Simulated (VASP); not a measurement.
Computed with PBE GGA, VASP's PBE PAW potentials (set 64) (plane waves; VASP).

Input for VASP

File KPOINTS:
```
Automatic mesh
0
G
12 12 7
0 0 0
```

### INCAR
```
! general
SYSTEM =Ti
PREC   =Accurate
ENCUT  =400   ! plane-wave cut-off (eV)
LREAL  =.FALSE.   ! projection in real space or not
LASPH  =.TRUE.   ! aspherical one-centre terms

! electronic loop
EDIFF  =1E-6
NELM   =100
ALGO   =Normal   ! blocked Davidson
LMAXMIX=4   ! l cut-off of mixed one-centre charges

! smearing
ISMEAR =1   ! Methfessel-Paxton
SIGMA  =0.1

! functional
GGA    =PE

! ions
ISIF   =2

! output
LWAVE  =.FALSE.
LCHARG =.FALSE.
```

**POSCAR**
```
Ti
3.0123820
  0.5042016584  -0.8635860259   0.0000000000
  0.5042016584   0.8635860259   0.0000000000
  0.0000000000   0.0000000000   1.5462972492
Ti
2
Cartesian
  0.5042016584   0.2878625844   0.3865743123
  0.5194638426  -0.2878625844   1.1597229369
```

POTCAR, in this order: Ti_sv (PBE.64 set). Program: vasp_std.

Output of the run:

**OSZICAR**
```
       N       E                     dE             d eps       ncg     rms          rms(c)
DAV:   1     0.226264723256E+03    0.22626E+03   -0.11943E+04  9480   0.158E+03
DAV:   2     0.937210838044E+01   -0.21689E+03   -0.21572E+03  9880   0.452E+02
DAV:   3    -0.167484019743E+02   -0.26121E+02   -0.25925E+02 18624   0.128E+02
DAV:   4    -0.178359179357E+02   -0.10875E+01   -0.10874E+01  9792   0.270E+01
DAV:   5    -0.178955273398E+02   -0.59609E-01   -0.59607E-01 15872   0.440E+00    0.113E+01
DAV:   6    -0.156143927491E+02    0.22811E+01   -0.90537E+00 11344   0.339E+01    0.272E+00
DAV:   7    -0.155993277287E+02    0.15065E-01   -0.75407E-01 14224   0.707E+00    0.198E+00
DAV:   8    -0.156177135365E+02   -0.18386E-01   -0.19419E-01 11264   0.597E+00    0.664E-01
DAV:   9    -0.156088566943E+02    0.88568E-02   -0.51958E-02 11672   0.253E+00    0.435E-02
DAV:  10    -0.156089945848E+02   -0.13789E-03   -0.16591E-03 15080   0.317E-01    0.692E-02
DAV:  11    -0.156090498335E+02   -0.55249E-04   -0.13154E-04 10952   0.965E-02    0.181E-02
DAV:  12    -0.156090401737E+02    0.96598E-05   -0.35489E-05 13816   0.368E-02    0.422E-03
DAV:  13    -0.156090406914E+02   -0.51769E-06   -0.68146E-07  7072   0.973E-03
   1 F= -.15609041E+02 E0= -.15609347E+02  d E =0.919706E-03
```

**OUTCAR**
```
------------------------ aborting loop because EDIFF is reached ----------------------------------------
  FORCE on cell =-STRESS in cart. coord.  units (eV):
  Direction    XX          YY          ZZ          XY          YZ          ZX
  --------------------------------------------------------------------------------------
  Total       -1.8346004     -1.5556077     -1.0929238     -0.1229831      0.0000000      0.0000000
  in kB      -79.8526055    -67.7092006    -47.5704736     -5.3529501      0.0000000      0.0000000
  external PRESSURE =     -65.0440932 kB  Pullay stress =       0.0000000 kB
  volume of cell :       36.81
      direct lattice vectors                 reciprocal lattice vectors
     1.518848000 -2.601451000  0.000000000     0.329196865 -0.192200430  0.000000000
     1.518848000  2.601451000  0.000000000     0.329196865  0.192200430  0.000000000
     0.000000000  0.000000000  4.658038000     0.000000000  0.000000000  0.214682663
 POSITION                                       TOTAL-FORCE (eV/Angst)
 -----------------------------------------------------------------------------------
      1.51885      0.86715      1.16451         0.072337      0.030134      0.000000
      1.56482     -0.86715      3.49353        -0.072337     -0.030134      0.000000
 -----------------------------------------------------------------------------------
    total drift:                                0.000005     -0.000031     -0.000000
  FREE ENERGIE OF THE ION-ELECTRON SYSTEM (eV)
  ---------------------------------------------------
  free  energy   TOTEN  =       -15.6090406914 eV

  energy  without entropy=      -15.6099603974  energy(sigma->0) =      -15.60934726
```
(Selected blocks of OUTCAR.)

The compound is Ti in the hcp structure. The cell was not relaxed at this level, atoms are displaced from their ideal sites.
